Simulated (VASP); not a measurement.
These are LDA (Ceperley-Alder, Perdew-Zunger), VASP's LDA PAW potentials (set 64) (plane waves; VASP 6.6.1) values and carry that method's errors.

VASP input:

### INCAR
```
ALGO = Normal
EDIFF = 1E-7
ENCUT = 520
ICHARG = 11
ISMEAR = 0
ISPIN = 2
LASPH = .True.
LCHARG = .False.
LMAXMIX = 4
LORBIT = 11
LREAL = .False.
LWAVE = .False.
NELM = 100
PREC = Accurate
SIGMA = 0.05
SYSTEM = LiCrO2
```

### POSCAR
```
LiCrO2
1
    1.4405626688     0.8317095723     4.6432310605
   -1.4405626688     0.8317095723     4.6432310605
    0.0000000000    -1.6634181803     4.6432310644
Li Cr O
1 1 2
Direct
  0.0000000000   0.0000000000   0.0000000000
  0.5000000000   0.5000000000   0.5000000000
  0.2422499863   0.2422499863   0.2422499863
  0.7577500137   0.7577500137   0.7577500137
```

KPOINTS:
```
k-points along high-symmetry lines
12
Line-mode
Reciprocal
  0.000000   0.000000   0.000000 ! GAMMA
  0.500000   0.500000   0.500000 ! T

  0.500000   0.500000   0.500000 ! T
  0.812357   0.187643   0.500000 ! H_2

  0.500000  -0.187643   0.187643 ! H_0
  0.500000   0.000000   0.000000 ! L

  0.500000   0.000000   0.000000 ! L
  0.000000   0.000000   0.000000 ! GAMMA

  0.000000   0.000000   0.000000 ! GAMMA
  0.343821  -0.343821   0.000000 ! S_0

  0.656179   0.000000   0.343821 ! S_2
  0.500000   0.000000   0.500000 ! F

  0.500000   0.000000   0.500000 ! F
  0.000000   0.000000   0.000000 ! GAMMA
```

POTCAR, in this order: Li_sv Cr_pv O (LDA.64 set). Program: vasp_std. Read from the step before: CHGCAR. The INCAR's line for the spin-polarised start is left out here.

The run wrote:

### OSZICAR
```
       N       E                     dE             d eps       ncg     rms          rms(c)
DAV:   1     0.244400836086E+03    0.24440E+03   -0.15277E+04  6048   0.168E+03
DAV:   2    -0.149242322470E+02   -0.25933E+03   -0.25048E+03  6636   0.432E+02
DAV:   3    -0.305719458994E+02   -0.15648E+02   -0.15366E+02  6514   0.113E+02
DAV:   4    -0.312114989228E+02   -0.63955E+00   -0.63793E+00 10508   0.190E+01
DAV:   5    -0.312178442722E+02   -0.63453E-02   -0.63305E-02  7052   0.177E+00
DAV:   6    -0.312180347082E+02   -0.19044E-03   -0.19008E-03  8818   0.206E-01
DAV:   7    -0.312180364429E+02   -0.17347E-05   -0.17336E-05  7604   0.242E-02
DAV:   8    -0.312180364863E+02   -0.43396E-07   -0.42168E-07  7120   0.312E-03
   1 F= -.31218036E+02 E0= -.31218036E+02  d E =-.159997E-08  mag=     3.0000
```

OUTCAR:
```



 magnetization (x)

# of ion       s       p       d       tot
------------------------------------------
    1        0.000  -0.002   0.000  -0.001
    2        0.032   0.018   2.747   2.797
    3       -0.000   0.030   0.000   0.029
    4       -0.000   0.030   0.000   0.029
--------------------------------------------------
tot          0.031   0.076   2.747   2.854
```
(Selected blocks of OUTCAR.)

**OUTCAR**
```
 val. band max:        7.0663622208   @ k =   0.6420   0.3580   0.5000

 cond. band min:       7.4270222259   @ k =   0.5000   0.0000   0.5000



 spin component 1

 k-point     1 :       0.0000    0.0000    0.0000
  band No.  band energies     occupation
      1     -37.2598      1.00000
      2     -37.0709      1.00000
      3     -36.9486      1.00000
      4     -36.9486      1.00000
      5     -13.2786      1.00000
      6     -11.5642      1.00000
      7      -0.7538      1.00000
      8       1.0557      1.00000
      9       1.0557      1.00000
     10       4.0431      1.00000
     11       4.0630      1.00000
     12       4.0630      1.00000
     13       5.7259      1.00000
     14       5.7259      1.00000
     15       6.8359      1.00000
     16       9.4511      0.00000
     17       9.4511      0.00000
     18      10.6113      0.00000

 k-point     2 :       0.0455    0.0455    0.0455
  band No.  band energies     occupation
      1     -37.2604      1.00000
      2     -37.0703      1.00000
      3     -36.9486      1.00000
      4     -36.9486      1.00000
      5     -13.2754      1.00000
      6     -11.5692      1.00000
      7      -0.7371      1.00000
      8       1.0566      1.00000
      9       1.0566      1.00000
     10       4.0130      1.00000
     11       4.0610      1.00000
     12       4.0610      1.00000
     13       5.7262      1.00000
     14       5.7262      1.00000
     15       6.8392      1.00000
     16       9.4511      0.00000
     17       9.4511      0.00000
     18      10.6475      0.00000

 k-point     3 :       0.0909    0.0909    0.0909
  band No.  band energies     occupation
      1     -37.2621      1.00000
      2     -37.0685      1.00000
      3     -36.9486      1.00000
      4     -36.9486      1.00000
      5     -13.2660      1.00000
      6     -11.5845      1.00000
      7      -0.6877      1.00000
      8       1.0593      1.00000
...
```

The density is held fixed in this step, so its total energy and stress have no physical meaning. The run has a spin-polarised start. Other spin orders were not tried in this run.

The structure comes from a computed database's LiCrO2 entry (R-3m); how it stands against other phases isn't given here. It was relaxed first.
